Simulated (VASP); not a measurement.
A convergence study with VASP on PbS (rock salt): one setting is varied, all else stays as given below, so the limit is that of these other settings. Each run relaxes cell and ions from the cell shown. The basis is that of the starting cell, so low cut-offs carry a Pulay error.

```
PbS
1.0
    0.00000     2.97000     2.97000
    2.97000     0.00000     2.97000
    2.97000     2.97000     0.00000
Pb S
1 1
Cartesian
  0.00000   0.00000   0.00000
  2.97000   2.97000   2.97000
```

These are LDA (Ceperley-Alder, Perdew-Zunger), VASP's LDA PAW potentials (set 64) (plane waves; VASP) values and carry that method's errors. The tightest run used: 700 eV cut-off, 7×7×7 Γ-centred mesh, Gaussian smearing of 0.050 eV, potentials Pb_d S.

Gaps are read on the run's mesh. Rock salt PbS has its band edges at L, which an odd Γ-centred mesh misses, so these gaps are well above the true LDA gap and show only how the cut-off acts. Spin-orbit coupling is left out.

| setting | relaxed volume (Å³/atom) | E (eV/atom) | gap on the mesh (eV) | plane waves |
|---|---|---|---|---|
| ENCUT = 200 | 22.991 | -5.1041 | 0.879 | 343 |
| ENCUT = 250 | 24.777 | -5.0024 | 0.846 | 489 |
| ENCUT = 300 | 24.767 | -5.0041 | 0.845 | 630 |
| ENCUT = 350 | 24.878 | -5.0029 | 0.846 | 793 |

These are the cheaper rows. Estimate the results at ENCUT = 700, and how far the last row shown lies from them.

| quantity | tightest run | last row shown is off by |
|---|---|---|
| relaxed volume (Å³/atom) | 24.979 | -0.101 |
| E (eV/atom) | -5.0016 | -0.0013 |
| gap on the mesh (eV) | 0.848 | -0.002 |

The compound is PbS in the rock salt structure.
